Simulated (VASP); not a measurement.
The system is Ga2PN.

```
Ga P N
1.0
     2.50043   -4.51257    0.00000
     2.50043    4.51257    0.00000
     0.00000    0.00000    3.24737
Ga P N
2 1 1
Direct
  0.67184 0.32816 0.50000
  0.32816 0.67184 0.50000
  0.00000 0.00000 0.00000
  0.50000 0.50000 0.00000
```

The cell was built by a generator and needn't be a form met in nature.

| Item | Value |
| --- | --- |
| Program | VASP 6.6.1 |
| Task | relaxation of cell and atoms |
| Functional | PBE |
| Potentials or basis | VASP PAW PBE potentials, release 64 (Ga_d, P, N) |
| Cutoff | 520 eV |
| k mesh | 4 × 4 × 5 |
| Occupations | gaussian, width 0.15 eV |
| Spin | no spin polarisation |

At the start: pressure -11.6 GPa; volume 18.32 Å³/atom.

Problem. How do energy, volume and symmetry change on relaxing?

Solution. Over 11 steps the energy falls by 220.3 meV/atom and the volume is 14.04 Å³/atom (-23.4 %); space group Cmmm (No. 65, to 0.05 Å).

Step by step:
```tsv
step	energy change (eV)	largest force (eV/Å)	pressure (GPa)	volume (Å³)
1	0.0000	0.4455	-11.57	73.28
2	-0.6410	1.1209	-1.70	60.13
3	-0.6436	1.2233	-0.37	59.49
4	-0.7597	0.6967	-0.15	57.27
5	-0.7904	0.0001	4.42	54.12
6	-0.8003	0.3175	2.16	55.19
7	-0.8000	0.1938	3.67	54.89
8	-0.8618	0.2328	-0.38	56.64
9	-0.8623	0.3064	-2.07	56.95
10	-0.8624	0.2088	-1.13	56.79
11	-0.8811	0.0666	-0.42	56.16
```

Final structure:
```
Ga P N
1.0
     2.38993   -3.85569    0.00000
     2.38993    3.85569    0.00000
     0.00000    0.00000    3.04717
Ga P N
2 1 1
Direct
  0.68955 0.31045 0.50000
  0.31045 0.68955 0.50000
  0.00000 0.00000 0.00000
  0.50000 0.50000 0.00000
```

Caveat: the k mesh is coarse (spacing up to 0.39 Å⁻¹), so the values aren't converged; the volume moved by over 15 % at a fixed basis, so the end points are rough; the relaxation stopped at a loose force limit of 0.08 eV/Å, so its end isn't a converged minimum.

Timing: the PBE cell relaxation behind this (4 atoms in its input) needed 48 s of wall time on 2 MPI ranks of Intel Xeon Platinum 8375C (Ice Lake). Launch command: `mpirun -np 2 vasp_std > vasp.out`. The host was shared, so the time is rough.
